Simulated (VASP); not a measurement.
# IrRu in VASP: a series of runs

The runs below take IrRu through single point, with PBE.

All numbers are computed with VASP 6.6.1; they aren't measurements. Logs are shortened: lines on timing, memory, paths and dates and some standing lists are left out, and cuts for length are marked.

## 1. The cell of the first run

It takes space group P4/mmm (No. 123, tetragonal). The conventional cell has a = 2.776 Å, b = 2.776 Å, c = 3.926 Å, α = 90.00°, β = 90.00°, γ = 90.00°. Within 3.7 Å of Ru (site symmetry 4/mmm) lie 8 Ir at 2.78 Å and 4 Ru at 2.78 Å. Within 3.7 Å of Ir (site symmetry 4/mmm) lie 8 Ru at 2.78 Å and 4 Ir at 2.78 Å.

## 2. Single point, PBE (15.12 Å³/atom)

INCAR

```
ALGO = Normal
EDIFF = 1E-6
ENCUT = 500
GGA = PE
GGA_COMPAT = False
ISIF = 2
ISMEAR = -1
LASPH = True
LCHARG = True
LELF = True
LREAL = False
LVHAR = True
LWAVE = False
NBANDS = 18
NELM = 120
PREC = Accurate
SIGMA = 0.05
```

KPOINTS

```
k-points
0
Gamma
  10 10 7
```

POSCAR

```
IrRu
1.0
    2.7759496353      0.0000000000      0.0000000000
    0.0000000000      2.7759496353      0.0000000000
    0.0000000000      0.0000000000      3.9255632316
Ru Ir
1 1
Direct
    0.0000000000      0.0000000000      0.0000000000
    0.5000000000      0.5000000000      0.5000000000
```

Potentials or basis: VASP PAW PBE potentials, release 64 (Ru_pv, Ir).

On the command line:

```bash
$ cat potpaw_PBE.64/Ru_pv/POTCAR potpaw_PBE.64/Ir/POTCAR > POTCAR
$ mpirun -np 1 vasp_std > vasp.out
```

OUTCAR:

```text
EDIFF = 1E-6
   ENCUT = 500
   GGA = PE
   ISIF = 2
   ISMEAR = -1
   LASPH = True
   LREAL = False
   NELM = 120
   PREC = Accurate

 ion  position               nearest neighbor table
   1  0.000  0.000  0.000-   2 2.78   2 2.78   2 2.78   2 2.78   2 2.78   2 2.78   2 2.78   2 2.78

   2  0.500  0.500  0.500-   1 2.78   1 2.78   1 2.78   1 2.78   1 2.78   1 2.78   1 2.78   1 2.78

  LATTYP: Found a simple tetragonal cell.
 ALAT       =     2.7759496353
 C/A-ratio  =     1.4141334488

  Lattice vectors:

 A1 = (   2.7759496353,   0.0000000000,   0.0000000000)
 A2 = (   0.0000000000,   2.7759496353,   0.0000000000)
 A3 = (   0.0000000000,   0.0000000000,   3.9255632316)

Analysis of symmetry for initial positions (statically):
=====================================================================
 Subroutine PRICEL returns:
 Original cell was already a primitive cell.

 Routine SETGRP: Setting up the symmetry group for a
 simple tetragonal supercell.

 Subroutine GETGRP returns: Found 16 space group operations
 (whereof 16 operations were pure point group operations)
 out of a pool of 16 trial point group operations.

The static configuration has the point symmetry D_4h.

Analysis of symmetry for dynamics (positions and initial velocities):
=====================================================================
 Subroutine PRICEL returns:
 Original cell was already a primitive cell.

 Routine SETGRP: Setting up the symmetry group for a
 simple tetragonal supercell.

 Subroutine GETGRP returns: Found 16 space group operations
 (whereof 16 operations were pure point group operations)
 out of a pool of 16 trial point group operations.

The dynamic configuration has the point symmetry D_4h.

 Subroutine INISYM returns: Found 16 space group operations
 (whereof 16 operations are pure point group operations),
 and found     1 'primitive' translations

----------------------------------------------------------------------------------------

                                     Primitive cell

  volume of cell :      30.2500

  direct lattice vectors                    reciprocal lattice vectors
     2.775949635  0.000000000  0.000000000     0.360237083  0.000000000  0.000000000
     0.000000000  2.775949635  0.000000000     0.000000000  0.360237083  0.000000000
     0.000000000  0.000000000  3.925563232     0.000000000  0.000000000  0.254740515

  length of vectors
     2.775949635  2.775949635  3.925563232     0.360237083  0.360237083  0.254740515

  position of ions in fractional coordinates (direct lattice)
     0.000000000  0.000000000  0.000000000
     0.500000000  0.500000000  0.500000000

  ion indices of the primitive-cell ions
   primitive index   ion index
                 1           1
                 2           2

----------------------------------------------------------------------------------------

 KPOINTS: k-points

Automatic generation of k-mesh.
 Grid dimensions read from file:
 generate k-points for:   10   10    7

 Generating k-lattice:

  Cartesian coordinates                     Fractional coordinates (reciprocal lattice)
     0.036023708  0.000000000  0.000000000     0.100000000  0.000000000  0.000000000
     0.000000000  0.036023708  0.000000000     0.000000000  0.100000000  0.000000000
     0.000000000  0.000000000  0.036391502     0.000000000  0.000000000  0.142857143

  Length of vectors
     0.036023708  0.036023708  0.036391502

  Shift w.r.t. Gamma in fractional coordinates (k-lattice)
     0.000000000  0.000000000  0.000000000

 Subroutine IBZKPT returns following result:
 ===========================================

 Found     84 irreducible k-points:

 Following reciprocal coordinates:
            Coordinates               Weight
  0.000000  0.000000  0.000000      1.000000
  0.100000  0.000000  0.000000      4.000000
  0.200000  0.000000  0.000000      4.000000
  0.300000  0.000000  0.000000      4.000000
  0.400000  0.000000  0.000000      4.000000
  0.500000  0.000000  0.000000      2.000000
[... 16 lines left out ...]
  0.100000  0.000000  0.142857      8.000000
  0.200000  0.000000  0.142857      8.000000
 [... further k-points ...]
   k-points           NKPTS =     84   k-points in BZ     NKDIM =     84   number of bands    NBANDS=     18
   number of dos      NEDOS =    301   number of ions     NIONS =      2
   total plane-waves  NPLWV =  12000
   dimension x,y,z NGX =    20 NGY =   20 NGZ =   30
   dimension x,y,z NGXF=    40 NGYF=   40 NGZF=   60
   ions per type =               1   1
   NGX,Y,Z   is equivalent  to a cutoff of  11.98, 11.98, 12.70 a.u.
   NGXF,Y,Z  is equivalent  to a cutoff of  23.96, 23.96, 25.41 a.u.
 SYSTEM =  unknown system
   PREC   = accura    normal or accurate (medium, high low for compatibility)
   ISTART =      0    job   : 0-new  1-cont  2-samecut
   ICHARG =      2    charge: 1-file 2-atom 10-const
   ISPIN  =      1    spin polarized calculation?
   LNONCOLLINEAR =      F non collinear calculations
   LSORBIT =      F    spin-orbit coupling
   LASPH  =      T    aspherical Exc in radial PAW
   ENCUT  =  500.0 eV  36.75 Ry    6.06 a.u.   5.06  5.06  7.16*2*pi/ulx,y,z
   NELM   =    120;   NELMIN=  2; NELMDL= -5     # of ELM steps
   EDIFF  = 0.1E-05   stopping-criterion for ELM
   LREAL  =      F    real-space projection
   EDIFFG = 0.1E-04   stopping-criterion for IOM
   NSW    =      0    number of steps for IOM
   IBRION =     -1    ionic relax: 0-MD 1-quasi-New 2-CG
   NFREE  =      0    steps in history (QN), initial steepest desc. (CG)
   ISIF   =      2    stress and relaxation
   ISYM   =      2    0-nonsym 1-usesym 2-fastsym
   POTIM  = 0.5000    time-step for ionic-motion
   TEBEG  =    0.0;   TEEND  =   0.0 temperature during run
   PSTRESS=    0.0 pullay stress
   NELECT =      23.0000    total number of electrons
   NUPDOWN=      -1.0000    fix difference up-down
   EMIN   =  10.00;   EMAX   =-10.00  energy-range for DOS
   EFERMI =   0.00;   METHOD = LEGACY
   ISMEAR =    -1;   SIGMA  =   0.05  broadening in eV -4-tet -1-fermi 0-gaus
   EFERMI_NEDOS =   21; number of points for ismear=-14 and -15
   IALGO  =     38    algorithm
   IMIX   =      4    mixing-type and parameters
     AMIX     =   0.40;   BMIX     =  1.00
     AMIX_MAG =   1.60;   BMIX_MAG =  1.00
  volume/ion in A,a.u.               =      15.12       102.07
  Fermi-wavevector in a.u.,A,eV,Ry     =   1.494201  2.823631 30.376871  2.232637
  Thomas-Fermi vector in A             =   2.606504
   LORBIT       =      0    0 simple, 1 ext, 2 COOP (PROOUT), +10 PAW based schemes
   GGA     = PE    functional components
   LHFCALC =     F    Hartree Fock is set to
   AEXX    =    0.0000 exact exchange contribution
   IVDW    =     0    specifies the selected vdW correction
   LEPSILON=     F    determine dielectric tensor
   LRPA    =     F    only Hartree local field effects (RPA)
 non-spin polarized calculation
  energy-cutoff  :      500.00
  volume of cell :       30.25
 maximum number of plane-waves:       782
   NGX = 11   NGY = 11   NGZ = 15

 number of electron      22.9999994 magnetization

 Free energy of the ion-electron system (eV)
  ---------------------------------------------------
  ext. energy  EPLUGINS =         0.00000000
  ---------------------------------------------------
  free energy    TOTEN  =       -18.03247792 eV

  energy without entropy =      -18.01651439  energy(sigma->0) =      -18.02449615

 E-fermi :   9.9956     XC(G=0): -13.5291

 val. band max:        9.9876870168   @ k =   0.4000   0.3000   0.0000
 cond. band min:      10.0021436978   @ k =   0.1000   0.0000   0.2857
 fundamental gap:      0.0144566810
 Fermi energy:         9.9955911103

 k-point     1 :       0.0000    0.0000    0.0000
  band No.  band energies     occupation
      1     -32.9048      2.00000
      2     -32.6573      2.00000
      3     -32.6573      2.00000
      4       1.0788      2.00000
      5       3.8047      2.00000
      6       4.1428      2.00000
[... 10 lines left out ...]
     17      21.1911      0.00000
     18      22.1444      0.00000

 k-point     2 :       0.1000    0.0000    0.0000
  band No.  band energies     occupation
      1     -32.9016      2.00000
      2     -32.6963      2.00000
      3     -32.6541      2.00000
      4       1.3472      2.00000
      5       3.9806      2.00000
      6       4.3330      2.00000
[... 10 lines left out ...]
     17      20.6151      0.00000
     18      21.9865      0.00000

 k-point     3 :       0.2000    0.0000    0.0000
  band No.  band energies     occupation
      1     -32.8930      2.00000
      2     -32.7976      2.00000
      3     -32.6459      2.00000
      4       2.0937      2.00000
      5       4.3753      2.00000
      6       4.9418      2.00000
[... 10 lines left out ...]
     17      20.6103      0.00000
     18      21.6153      0.00000

 k-point     4 :       0.3000    0.0000    0.0000
  band No.  band energies     occupation
      1     -32.9210      2.00000
      2     -32.8825      2.00000
      3     -32.6357      2.00000
      4       3.1417      2.00000
      5       4.9030      2.00000
      6       5.7481      2.00000
[... 10 lines left out ...]
     17      20.6091      0.00000
     18      21.2016      0.00000

 k-point     5 :       0.4000    0.0000    0.0000
  band No.  band energies     occupation
      1     -33.0196      2.00000
      2     -32.8740      2.00000
      3     -32.6275      2.00000
      4       4.1783      2.00000
      5       5.5213      2.00000
      6       6.0497      2.00000
[... 10 lines left out ...]
     17      21.1850      0.00000
     18      21.2682      0.00000

 k-point     6 :       0.5000    0.0000    0.0000
  band No.  band energies     occupation
      1     -33.0569      2.00000
      2     -32.8707      2.00000
      3     -32.6243      2.00000
      4       4.6669      2.00000
      5       5.9515      2.00000
      6       5.9733      2.00000
[... 10 lines left out ...]
     17      21.8208      0.00000
     18      22.5020      0.00000

 k-point     7 :       0.1000    0.1000    0.0000
  band No.  band energies     occupation
      1     -32.8982      2.00000
      2     -32.6947      2.00000
      3     -32.6912      2.00000
      4       1.6124      2.00000
      5       4.1733      2.00000
      6       4.4992      2.00000
[... 10 lines left out ...]
     17      20.6156      0.00000
     18      21.7149      0.00000

 k-point     8 :       0.2000    0.1000    0.0000
  band No.  band energies     occupation
      1     -32.8895      2.00000
      2     -32.7939      2.00000
      3     -32.6842      2.00000
      4       2.3446      2.00000
      5       4.5807      2.00000
      6       5.0635      2.00000
[... 10 lines left out ...]
     17      20.6104      0.00000
     18      21.3790      0.00000
[... 229 lines left out ...]
     17      20.6115      0.00000
     18      21.6418      0.00000

 k-point    20 :       0.5000    0.4000    0.0000
  band No.  band energies     occupation
      1     -33.0111      2.00000
      2     -32.9705      2.00000
      3     -32.8316      2.00000
      4       3.7826      2.00000
      5       4.0148      2.00000
      6       4.3423      2.00000
[... 10 lines left out ...]
     17      20.6096      0.00000
     18      22.0182      0.00000

 k-point    21 :       0.5000    0.5000    0.0000
  band No.  band energies     occupation
      1     -33.0063      2.00000
      2     -33.0063      2.00000
      3     -32.8274      2.00000
      4       3.6066      2.00000
      5       3.8667      2.00000
      6       4.2119      2.00000
[... 10 lines left out ...]
     17      20.6096      0.00000
     18      21.8262      0.00000

 k-point    22 :       0.0000    0.0000    0.1429
  band No.  band energies     occupation
      1     -32.9079      2.00000
      2     -32.6575      2.00000
      3     -32.6575      2.00000
      4       1.3320      2.00000
      5       3.9464      2.00000
      6       4.2504      2.00000
[... 10 lines left out ...]
     17      22.5284      0.00000
     18      22.7926      0.00000

 k-point    23 :       0.1000    0.0000    0.1429
  band No.  band energies     occupation
      1     -32.9044      2.00000
      2     -32.6964      2.00000
      3     -32.6543      2.00000
      4       1.5891      2.00000
      5       4.1199      2.00000
      6       4.4388      2.00000
[... 10 lines left out ...]
     17      21.1834      0.00000
     18      23.0555      0.00000

 k-point    24 :       0.2000    0.0000    0.1429
  band No.  band energies     occupation
      1     -32.8952      2.00000
      2     -32.7972      2.00000
      3     -32.6460      2.00000
      4       2.2848      2.00000
      5       4.4797      2.00000
      6       5.0587      2.00000
[... 10 lines left out ...]
     17      20.6110      0.00000
     18      23.0446      0.00000

 [... further k-points ...]

------------------------ aborting loop because EDIFF is reached ----------------------------------------

  FORCE on cell =-STRESS in cart. coord.  units (eV):
  Direction    XX          YY          ZZ          XY          YZ          ZX
  --------------------------------------------------------------------------------------
  -------------------------------------------------------------------------------------
  Total       -3.6883153     -3.6883153     -3.3862726      0.0000000      0.0000000      0.0000000
  in kB     -195.3500267   -195.3500267   -179.3524655      0.0000000      0.0000000      0.0000000
  external PRESSURE =    -190.0175063 kB  Pullay stress =       0.0000000 kB

 VOLUME and BASIS-vectors are now :
 -----------------------------------------------------------------------------
  energy-cutoff  :      500.00
  volume of cell :       30.25
      direct lattice vectors                 reciprocal lattice vectors
     2.775949635  0.000000000  0.000000000     0.360237083  0.000000000  0.000000000
     0.000000000  2.775949635  0.000000000     0.000000000  0.360237083  0.000000000
     0.000000000  0.000000000  3.925563232     0.000000000  0.000000000  0.254740515

 POSITION                                       TOTAL-FORCE (eV/Angst)
 -----------------------------------------------------------------------------------
      0.00000      0.00000      0.00000         0.000000      0.000000      0.000000
      1.38797      1.38797      1.96278         0.000000      0.000000      0.000000
 -----------------------------------------------------------------------------------
    total drift:                               -0.000000      0.000000      0.000000

  FREE ENERGIE OF THE ION-ELECTRON SYSTEM (eV)
  ---------------------------------------------------
  free  energy   TOTEN  =       -18.0324779214 eV

  energy  without entropy=      -18.0165143881  energy(sigma->0) =      -18.02449615
```

Wall time 14 s (1 thread of Intel Xeon 6975P-C (Granite Rapids), shared host); peak memory 0.17 GiB.

Results:

```yaml
Free_energy: -18.0325 eV
Pressure: -19.0 GPa
Band_gap_on_the_k_mesh: zero (an odd number of electrons rules out a gap without spin polarisation)
```

Stress tensor (GPa, compression positive):
```
-19.54   0.00   0.00
  0.00 -19.54   0.00
  0.00   0.00 -17.94
```

Caveat: the cell stands under tension; spin-orbit coupling is left out, which moves the levels of the heavy elements.

## 3. Single point, PBE (15.42 Å³/atom)

This run uses another cell than the first one, of 15.42 Å³/atom.

INCAR

```
SYSTEM = IrRu
  ALGO = Normal
  EDIFF = 1E-6
  ENCUT = 500
  GGA = PE
  GGA_COMPAT = .False.
  ISIF = 2
  ISMEAR = -1
  LASPH = .True.
  LCHARG = .True.
  LELF = .True.
  LREAL = .False.
  LVHAR = .True.
  LWAVE = .False.
  NBANDS = 18
  NELM = 120
  PREC = Accurate
  SIGMA = 0.05
```

KPOINTS

```
k-points
0
Gamma
  10 10 7
  0 0 0
```

POSCAR

```
IrRu
1.0
    2.7939757874      0.0000000000      0.0000000000
    0.0000000000      2.7939757874      0.0000000000
    0.0000000000      0.0000000000      3.9510546162
Ru Ir
1 1
Direct
    0.0000000000      0.0000000000      0.0000000000
    0.5000000000      0.5000000000      0.5000000000
```

Potentials or basis: VASP PAW PBE potentials, release 64 (Ru_pv, Ir).

On the command line:

```bash
$ cat potpaw_PBE.64/Ru_pv/POTCAR potpaw_PBE.64/Ir/POTCAR > POTCAR
$ mpirun -np 1 vasp_std > vasp.out
```

Wall time 14 s (1 thread of Intel Xeon 6975P-C (Granite Rapids), shared host); peak memory 0.17 GiB.

The run converged. Its results:

| Property | Result |
| --- | --- |
| Free energy | -17.9544 eV |
| Pressure | -23.2 GPa |
| Band gap on the k mesh | zero (an odd number of electrons rules out a gap without spin polarisation) |

Stress tensor (GPa, compression positive):
```
-23.76   0.00   0.00
  0.00 -23.76   0.00
  0.00   0.00 -22.20
```

Levels at points of the mesh, in eV from the Fermi level:
```csv
k point,band 9,band 10,band 11,band 12,band 13,band 14,band 15,band 16
"(0.00, 0.00, 0.00)",-2.61,-0.55,-0.50,1.13,1.60,1.60,2.60,10.64
"(0.50, 0.00, 0.00)",-2.93,-1.82,-1.17,-0.89,-0.38,2.87,3.25,10.64
"(0.50, 0.50, 0.00)",1.17,1.49,1.60,1.60,1.71,2.58,2.58,9.38
```

Caveat: the cell stands under tension; spin-orbit coupling is left out, which moves the levels of the heavy elements.

(Continued in part 2 of 2.)
